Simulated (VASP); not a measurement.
# NaNbF3 (Pm-3m) in VASP: notebook

The runs below take NaNbF3 through single point, relaxation of cell and atoms, with PBE.

Everything below comes from runs of VASP 6.6.1. Logs are shortened: lines on timing, memory, paths and dates and some standing lists are left out, and cuts for length are marked.

### 1 The cell of the first run

Symmetry: Pm-3m, No. 221, cubic system. The conventional cell has a = 4.285 Å, b = 4.285 Å, c = 4.285 Å, α = 90.00°, β = 90.00°, γ = 90.00°. Na (site symmetry m-3m) has 12 F at 3.03 Å and 8 Nb at 3.71 Å within 4.0 Å. Within 2.8 Å of Nb (site symmetry m-3m) lie 6 F at 2.14 Å. Within 2.8 Å of F (site symmetry 4/mmm) lie 2 Nb at 2.14 Å.

### 2 Single point, PBE

INCAR

```
PREC = Accurate
ENCUT = 520
EDIFF = 1E-6
ISMEAR = -1
SIGMA = 0.02
LREAL = F
LASPH = T
NELM = 100
ALGO = Normal
ISIF = 2
LWAVE = F
LCHARG = F
GGA = PE
NBANDS = 28
```

KPOINTS

```
Automatic mesh
0
Gamma
  6 6 6
```

POSCAR

```
NaNbF3
1.0
    4.2853113835      0.0000000000      0.0000000000
    0.0000000000      4.2853113835      0.0000000000
    0.0000000000      0.0000000000      4.2853113835
Na Nb F
1 1 3
Direct
    0.0000000000      0.0000000000      0.0000000000
    0.5000000000      0.5000000000      0.5000000000
    0.5000000000      0.5000000000      0.0000000000
    0.5000000000      0.0000000000      0.5000000000
    0.0000000000      0.5000000000      0.5000000000
```

Potentials or basis: VASP PAW PBE potentials, release 64 (Na_pv, Nb_sv, F).

Run with:

```console
> cat potpaw_PBE.64/Na_pv/POTCAR potpaw_PBE.64/Nb_sv/POTCAR potpaw_PBE.64/F/POTCAR > POTCAR
> mpirun -np 1 vasp_std > vasp.out
```

OUTCAR:

```text
PREC = Accurate
   ENCUT = 520
   EDIFF = 1E-6
   ISMEAR = -1
   LREAL = F
   LASPH = T
   NELM = 100
   ISIF = 2
   GGA = PE

 ion  position               nearest neighbor table
   1  0.000  0.000  0.000-
   2  0.500  0.500  0.500-   3 2.14   4 2.14   5 2.14   3 2.14   4 2.14   5 2.14
   3  0.500  0.500  0.000-   2 2.14   2 2.14
   4  0.500  0.000  0.500-   2 2.14   2 2.14
   5  0.000  0.500  0.500-   2 2.14   2 2.14

  LATTYP: Found a simple cubic cell.
 ALAT       =     4.2853113835

  Lattice vectors:

 A1 = (   4.2853113835,   0.0000000000,   0.0000000000)
 A2 = (   0.0000000000,   4.2853113835,   0.0000000000)
 A3 = (   0.0000000000,   0.0000000000,   4.2853113835)

Analysis of symmetry for initial positions (statically):
=====================================================================
 Subroutine PRICEL returns:
 Original cell was already a primitive cell.

 Routine SETGRP: Setting up the symmetry group for a
 simple cubic supercell.

 Subroutine GETGRP returns: Found 48 space group operations
 (whereof 48 operations were pure point group operations)
 out of a pool of 48 trial point group operations.

The static configuration has the point symmetry O_h .

Analysis of symmetry for dynamics (positions and initial velocities):
=====================================================================
 Subroutine PRICEL returns:
 Original cell was already a primitive cell.

 Routine SETGRP: Setting up the symmetry group for a
 simple cubic supercell.

 Subroutine GETGRP returns: Found 48 space group operations
 (whereof 48 operations were pure point group operations)
 out of a pool of 48 trial point group operations.

The dynamic configuration has the point symmetry O_h .

 Subroutine INISYM returns: Found 48 space group operations
 (whereof 48 operations are pure point group operations),
 and found     1 'primitive' translations

----------------------------------------------------------------------------------------

                                     Primitive cell

  volume of cell :      78.6950

  direct lattice vectors                    reciprocal lattice vectors
     4.285311383  0.000000000  0.000000000     0.233355271  0.000000000  0.000000000
     0.000000000  4.285311383  0.000000000     0.000000000  0.233355271  0.000000000
     0.000000000  0.000000000  4.285311383     0.000000000  0.000000000  0.233355271

  length of vectors
     4.285311383  4.285311383  4.285311383     0.233355271  0.233355271  0.233355271

  position of ions in fractional coordinates (direct lattice)
     0.000000000  0.000000000  0.000000000
     0.500000000  0.500000000  0.500000000
     0.500000000  0.500000000  0.000000000
     0.500000000  0.000000000  0.500000000
     0.000000000  0.500000000  0.500000000

  ion indices of the primitive-cell ions
   primitive index   ion index
                 1           1
                 2           2
                 3           3
                 4           4
                 5           5

----------------------------------------------------------------------------------------

 KPOINTS: Automatic mesh

Automatic generation of k-mesh.
 Grid dimensions read from file:
 generate k-points for:    6    6    6

 Generating k-lattice:

  Cartesian coordinates                     Fractional coordinates (reciprocal lattice)
     0.038892545  0.000000000  0.000000000     0.166666667  0.000000000  0.000000000
     0.000000000  0.038892545  0.000000000     0.000000000  0.166666667  0.000000000
     0.000000000  0.000000000  0.038892545     0.000000000  0.000000000  0.166666667

  Length of vectors
     0.038892545  0.038892545  0.038892545

  Shift w.r.t. Gamma in fractional coordinates (k-lattice)
     0.000000000  0.000000000  0.000000000

 Subroutine IBZKPT returns following result:
 ===========================================

 Found     20 irreducible k-points:

 Following reciprocal coordinates:
            Coordinates               Weight
  0.000000  0.000000  0.000000      1.000000
  0.166667  0.000000  0.000000      6.000000
  0.333333  0.000000  0.000000      6.000000
  0.500000  0.000000  0.000000      3.000000
  0.166667  0.166667  0.000000     12.000000
  0.333333  0.166667  0.000000     24.000000
[... 12 lines left out ...]
  0.500000  0.500000  0.333333      6.000000
  0.500000  0.500000  0.500000      1.000000
   k-points           NKPTS =     20   k-points in BZ     NKDIM =     20   number of bands    NBANDS=     28
   number of dos      NEDOS =    301   number of ions     NIONS =      5
   total plane-waves  NPLWV =  32768
   dimension x,y,z NGX =    32 NGY =   32 NGZ =   32
   dimension x,y,z NGXF=    64 NGYF=   64 NGZF=   64
   ions per type =               1   1   3
   NGX,Y,Z   is equivalent  to a cutoff of  12.41, 12.41, 12.41 a.u.
   NGXF,Y,Z  is equivalent  to a cutoff of  24.83, 24.83, 24.83 a.u.
 SYSTEM =  unknown system
   PREC   = accura    normal or accurate (medium, high low for compatibility)
   ISTART =      0    job   : 0-new  1-cont  2-samecut
   ICHARG =      2    charge: 1-file 2-atom 10-const
   ISPIN  =      1    spin polarized calculation?
   LNONCOLLINEAR =      F non collinear calculations
   LSORBIT =      F    spin-orbit coupling
   LASPH  =      T    aspherical Exc in radial PAW
   ENCUT  =  520.0 eV  38.22 Ry    6.18 a.u.   7.97  7.97  7.97*2*pi/ulx,y,z
   NELM   =    100;   NELMIN=  2; NELMDL= -5     # of ELM steps
   EDIFF  = 0.1E-05   stopping-criterion for ELM
   LREAL  =      F    real-space projection
   EDIFFG = 0.1E-04   stopping-criterion for IOM
   NSW    =      0    number of steps for IOM
   IBRION =     -1    ionic relax: 0-MD 1-quasi-New 2-CG
   NFREE  =      0    steps in history (QN), initial steepest desc. (CG)
   ISIF   =      2    stress and relaxation
   ISYM   =      2    0-nonsym 1-usesym 2-fastsym
   POTIM  = 0.5000    time-step for ionic-motion
   TEBEG  =    0.0;   TEEND  =   0.0 temperature during run
   PSTRESS=    0.0 pullay stress
   NELECT =      41.0000    total number of electrons
   NUPDOWN=      -1.0000    fix difference up-down
   EMIN   =  10.00;   EMAX   =-10.00  energy-range for DOS
   EFERMI =   0.00;   METHOD = LEGACY
   ISMEAR =    -1;   SIGMA  =   0.02  broadening in eV -4-tet -1-fermi 0-gaus
   EFERMI_NEDOS =   21; number of points for ismear=-14 and -15
   IALGO  =     38    algorithm
   IMIX   =      4    mixing-type and parameters
     AMIX     =   0.40;   BMIX     =  1.00
     AMIX_MAG =   1.60;   BMIX_MAG =  1.00
  volume/ion in A,a.u.               =      15.74       106.21
  Fermi-wavevector in a.u.,A,eV,Ry     =   1.317307  2.489350 23.610166  1.735298
  Thomas-Fermi vector in A             =   2.447358
   LORBIT       =      0    0 simple, 1 ext, 2 COOP (PROOUT), +10 PAW based schemes
   GGA     = PE    functional components
   LHFCALC =     F    Hartree Fock is set to
   AEXX    =    0.0000 exact exchange contribution
   IVDW    =     0    specifies the selected vdW correction
   LEPSILON=     F    determine dielectric tensor
   LRPA    =     F    only Hartree local field effects (RPA)
 non-spin polarized calculation
  energy-cutoff  :      520.00
  volume of cell :       78.70
 maximum number of plane-waves:      2176
 NGX is ok and might be reduce to    32
   NGX = 15   NGY = 15   NGZ = 15

 number of electron      40.9999930 magnetization

 Free energy of the ion-electron system (eV)
  ---------------------------------------------------
  ext. energy  EPLUGINS =         0.00000000
  ---------------------------------------------------
  free energy    TOTEN  =       -26.70373646 eV

  energy without entropy =      -26.68928105  energy(sigma->0) =      -26.69650876

 E-fermi :   5.5547     XC(G=0):  -9.0892

 val. band max:        5.5365579541   @ k =   0.3333   0.1667   0.1667
 cond. band min:       5.5704960596   @ k =   0.3333   0.1667   0.1667
 fundamental gap:      0.0339381055
 Fermi energy:         5.5546656066

 k-point     1 :       0.0000    0.0000    0.0000
  band No.  band energies     occupation
      1     -50.8544      2.00000
      2     -27.0338      2.00000
      3     -27.0338      2.00000
      4     -27.0338      2.00000
      5     -21.2774      2.00000
      6     -21.1311      2.00000
[... 20 lines left out ...]
     27      11.6254      0.00000
     28      12.2055      0.00000

 k-point     2 :       0.1667    0.0000    0.0000
  band No.  band energies     occupation
      1     -50.8540      2.00000
      2     -27.0926      2.00000
      3     -27.0332      2.00000
      4     -27.0332      2.00000
      5     -21.2659      2.00000
      6     -21.1310      2.00000
[... 20 lines left out ...]
     27      11.8012      0.00000
     28      12.3328      0.00000

 k-point     3 :       0.3333    0.0000    0.0000
  band No.  band energies     occupation
      1     -50.8532      2.00000
      2     -27.2044      2.00000
      3     -27.0320      2.00000
      4     -27.0320      2.00000
      5     -21.2871      2.00000
      6     -21.1309      2.00000
[... 20 lines left out ...]
     27      12.1918      0.00000
     28      12.7640      0.00000

 k-point     4 :       0.5000    0.0000    0.0000
  band No.  band energies     occupation
      1     -50.8528      2.00000
      2     -27.2578      2.00000
      3     -27.0314      2.00000
      4     -27.0314      2.00000
      5     -21.2987      2.00000
      6     -21.1308      2.00000
[... 454 lines left out ...]
     27       9.8588      0.00000
     28      11.1040      0.00000

 k-point    19 :       0.5000    0.5000    0.3333
  band No.  band energies     occupation
      1     -50.8500      2.00000
      2     -27.2531      2.00000
      3     -27.2531      2.00000
      4     -27.1992      2.00000
      5     -21.1371      2.00000
      6     -21.1371      2.00000
[... 20 lines left out ...]
     27       9.8701      0.00000
     28      11.1074      0.00000

 k-point    20 :       0.5000    0.5000    0.5000
  band No.  band energies     occupation
      1     -50.8497      2.00000
      2     -27.2524      2.00000
      3     -27.2524      2.00000
      4     -27.2524      2.00000
      5     -21.1346      2.00000
      6     -21.1346      2.00000
[... 20 lines left out ...]
     27      10.9574      0.00000
     28      10.9903      0.00000

------------------------ aborting loop because EDIFF is reached ----------------------------------------

  FORCE on cell =-STRESS in cart. coord.  units (eV):
  Direction    XX          YY          ZZ          XY          YZ          ZX
  --------------------------------------------------------------------------------------
  -------------------------------------------------------------------------------------
  Total       -0.1182978     -0.1182978     -0.1182978      0.0000000      0.0000000     -0.0000000
  in kB       -2.4084644     -2.4084644     -2.4084644      0.0000000      0.0000000     -0.0000000
  external PRESSURE =      -2.4084644 kB  Pullay stress =       0.0000000 kB

 VOLUME and BASIS-vectors are now :
 -----------------------------------------------------------------------------
  energy-cutoff  :      520.00
  volume of cell :       78.70
      direct lattice vectors                 reciprocal lattice vectors
     4.285311383  0.000000000  0.000000000     0.233355271  0.000000000  0.000000000
     0.000000000  4.285311383  0.000000000     0.000000000  0.233355271  0.000000000
     0.000000000  0.000000000  4.285311383     0.000000000  0.000000000  0.233355271

 POSITION                                       TOTAL-FORCE (eV/Angst)
 -----------------------------------------------------------------------------------
      0.00000      0.00000      0.00000         0.000000      0.000000      0.000000
      2.14266      2.14266      2.14266         0.000000      0.000000      0.000000
      2.14266      2.14266      0.00000         0.000000      0.000000      0.000000
      2.14266      0.00000      2.14266         0.000000      0.000000      0.000000
      0.00000      2.14266      2.14266         0.000000      0.000000      0.000000
 -----------------------------------------------------------------------------------
    total drift:                                0.000000     -0.000000     -0.000000

  FREE ENERGIE OF THE ION-ELECTRON SYSTEM (eV)
  ---------------------------------------------------
  free  energy   TOTEN  =       -26.7037364610 eV

  energy  without entropy=      -26.6892810508  energy(sigma->0) =      -26.69650876
```

Run time: 16 s. Hardware: 1 thread of Intel Xeon Platinum 8559C (Emerald Rapids), shared host; peak memory 0.19 GiB.

Results:

```
Free energy : -26.7037 eV
Pressure    : -0.2 GPa
```

Caveat: an odd number of electrons without spin polarisation forces a metal; a magnetic or distorted state may lie lower.

### 3 Single point, PBE

INCAR

```
  ALGO = Normal
  EDIFF = 1E-6
  ENCUT = 520
  GGA = PE
  ISIF = 2
  ISMEAR = 0
  LASPH = True
  LCHARG = False
  LREAL = False
  LWAVE = False
  NBANDS = 28
  NELM = 100
  PREC = Accurate
  SIGMA = 0.08
```

KPOINTS

```
k-points
0
Gamma
  6 6 6
```

Changes to POSCAR since step 2:

```diff
@@ -2,5 +2,5 @@
 1.0
-    4.2853113835      0.0000000000      0.0000000000
-    0.0000000000      4.2853113835      0.0000000000
-    0.0000000000      0.0000000000      4.2853113835
+    0.0000000000     -4.2853113800      0.0000000000
+    0.0000000000      0.0000000000      4.2853113800
+   -4.2853113800      0.0000000000      0.0000000000
 Na Nb F
```

Potentials or basis: VASP PAW PBE potentials, release 64 (Na_pv, Nb_sv, F).

Run with:

```console
> cat potpaw_PBE.64/Na_pv/POTCAR potpaw_PBE.64/Nb_sv/POTCAR potpaw_PBE.64/F/POTCAR > POTCAR
> mpirun -np 1 vasp_std > vasp.out
```

OUTCAR:

```text
EDIFF = 1E-6
   ENCUT = 520
   GGA = PE
   ISIF = 2
   ISMEAR = 0
   LASPH = True
   LREAL = False
   NELM = 100
   PREC = Accurate

 ion  position               nearest neighbor table
   1  0.000  0.000  0.000-
   2  0.500  0.500  0.500-   3 2.14   4 2.14   5 2.14   3 2.14   4 2.14   5 2.14
   3  0.500  0.500  0.000-   2 2.14   2 2.14
   4  0.500  0.000  0.500-   2 2.14   2 2.14
   5  0.000  0.500  0.500-   2 2.14   2 2.14

  LATTYP: Found a simple cubic cell.
[... 814 lines left out ...]
  Direction    XX          YY          ZZ          XY          YZ          ZX
  --------------------------------------------------------------------------------------
  -------------------------------------------------------------------------------------
  Total       -0.1169957     -0.1169957     -0.1169957     -0.0000000      0.0000000     -0.0000000
  in kB       -2.3819531     -2.3819531     -2.3819531     -0.0000000      0.0000000     -0.0000000
  external PRESSURE =      -2.3819531 kB  Pullay stress =       0.0000000 kB

 VOLUME and BASIS-vectors are now :
 -----------------------------------------------------------------------------
  energy-cutoff  :      520.00
  volume of cell :       78.70
      direct lattice vectors                 reciprocal lattice vectors
     0.000000000 -4.285311380  0.000000000     0.000000000 -0.233355271  0.000000000
     0.000000000  0.000000000  4.285311380     0.000000000  0.000000000  0.233355271
    -4.285311380  0.000000000  0.000000000    -0.233355271  0.000000000  0.000000000

 POSITION                                       TOTAL-FORCE (eV/Angst)
 -----------------------------------------------------------------------------------
      0.00000      0.00000      0.00000         0.000000      0.000000      0.000000
     -2.14266     -2.14266      2.14266         0.000000      0.000000      0.000000
      0.00000     -2.14266      2.14266         0.000000      0.000000      0.000000
     -2.14266     -2.14266      0.00000         0.000000      0.000000      0.000000
     -2.14266      0.00000      2.14266         0.000000      0.000000      0.000000
 -----------------------------------------------------------------------------------
    total drift:                                0.000000     -0.000000     -0.000000

  FREE ENERGIE OF THE ION-ELECTRON SYSTEM (eV)
  ---------------------------------------------------
  free  energy   TOTEN  =       -26.7136236886 eV

  energy  without entropy=      -26.6828667764  energy(sigma->0) =      -26.69824523
```

stdout:

```text
POSCAR found type information on POSCAR NaNbF
 POSCAR found :  3 types and       5 ions
 scaLAPACK will be used
 LDA part: xc-table for (Slater+PW92), standard interpolation
 POSCAR, INCAR and KPOINTS ok, starting setup
 FFT: planning ... GRIDC
 FFT: planning ... GRID_SOFT
 FFT: planning ... GRID
 WAVECAR not read
 entering main loop
```

Run time: 17 s. Hardware: 1 thread of Intel Xeon Platinum 8559C (Emerald Rapids), shared host; peak memory 0.19 GiB.

Results:

| Quantity | Value |
| --- | --- |
| Free energy | -26.7136 eV |
| Pressure | -0.2 GPa |

Caveat: an odd number of electrons without spin polarisation forces a metal; a magnetic or distorted state may lie lower.

### 4 Relaxation of cell and atoms, PBE

This run uses another cell than the first one, of 17.22 Å³/atom, 1.094 times its volume.

INCAR

```
PREC = Accurate
ENCUT = 600
EDIFF = 1E-6
ISMEAR = -1
SIGMA = 0.02
LREAL = False
LASPH = True
NELM = 60
ALGO = Normal
ISIF = 3
LWAVE = False
LCHARG = False
GGA = PE
IBRION = 2
NSW = 100
EDIFFG = -0.01
```

KPOINTS

```
Automatic mesh
0
Gamma
  6 6 6
```

Changes to POSCAR since step 3:

```diff
@@ -2,5 +2,5 @@
 1.0
-    0.0000000000     -4.2853113800      0.0000000000
-    0.0000000000      0.0000000000      4.2853113800
-   -4.2853113800      0.0000000000      0.0000000000
+    4.4154000000      0.0000000000      0.0000000000
+    0.0000000000      4.4154000000      0.0000000000
+    0.0000000000      0.0000000000      4.4154000000
 Na Nb F
```

Run with:

```console
> cat potpaw_PBE.64/Na_pv/POTCAR potpaw_PBE.64/Nb_sv/POTCAR potpaw_PBE.64/F/POTCAR > POTCAR
> mpirun -np 1 vasp_std > vasp.out
```

Run time: 50 s. Hardware: 1 thread of Intel Xeon Platinum 8559C (Emerald Rapids), shared host; peak memory 0.24 GiB.

Results (log left out):

```yaml
Free_energy: -26.7267 eV
Relaxed_volume: 15.65 Å³/atom
Relaxed_cell: a = 4.278 Å, b = 4.278 Å, c = 4.278 Å, α = 90.00°, β = 90.00°, γ = 90.00°
Space_group_after_relaxing_to_0.05_Å: Pm-3m (No. 221)
Energy_gained_by_relaxing: 31.0 meV/atom
Ionic_steps: 3
Pressure_after_relaxing: 0.0 GPa
```

The path:
| step | energy change (eV) | largest force (eV/Å) | pressure (GPa) | volume (Å³) |
| --- | --- | --- | --- | --- |
| 1 | 0.0000 | 0.0000 | -5.80 | 86.08 |
| 2 | -0.1546 | 0.0000 | -0.28 | 78.55 |
| 3 | -0.1548 | 0.0000 | 0.00 | 78.27 |

Final structure:
```
Na Nb F
1.0
     4.27759    0.00000    0.00000
     0.00000    4.27759    0.00000
     0.00000    0.00000    4.27759
Na Nb F
1 1 3
Direct
  0.00000 0.00000 0.00000
  0.50000 0.50000 0.50000
  0.50000 0.50000 0.00000
  0.50000 0.00000 0.50000
  0.00000 0.50000 0.50000
```

Levels at points of the mesh, in eV from the Fermi level:
| k point | band 18 | band 19 | band 20 | band 21 | band 22 | band 23 |
| --- | --- | --- | --- | --- | --- | --- |
| (0.00, 0.00, 0.00) | -7.69 | -7.69 | -1.52 | -0.84 | -0.84 | -0.84 |
| (0.50, 0.00, 0.00) | -7.69 | -7.69 | -0.77 | 0.03 | 0.03 | 0.88 |
| (0.50, 0.50, 0.00) | -8.01 | -7.23 | 0.10 | 0.10 | 0.57 | 1.73 |
| (0.50, 0.50, 0.50) | -7.23 | -7.23 | 0.80 | 0.80 | 0.80 | 2.39 |

Caveat: an odd number of electrons without spin polarisation forces a metal; a magnetic or distorted state may lie lower.

### 5 Summary

```tsv
task	cell	cutoff (eV)	smearing	gap on the mesh (eV)	pressure (GPa)
single point	a = 4.285 Å, 5 atoms	520	fermi-dirac 0.02 eV	none	-0.2
single point	a = 4.285 Å, 5 atoms	520	gaussian 0.08 eV	none	-0.2
relaxation of cell and atoms	relaxed from a = 4.415 Å, 5 atoms	600	fermi-dirac 0.02 eV	none	0.0
```

Alike in all rows: level PBE; potentials or basis VASP PAW PBE potentials, release 64 (Na_pv, Nb_sv, F); no spin polarisation; k mesh 6 × 6 × 6.

Caveats: an odd number of electrons without spin polarisation forces a metal; a magnetic or distorted state may lie lower.

Total energies depend on the potentials used, so only differences within one code and one set of settings carry meaning.
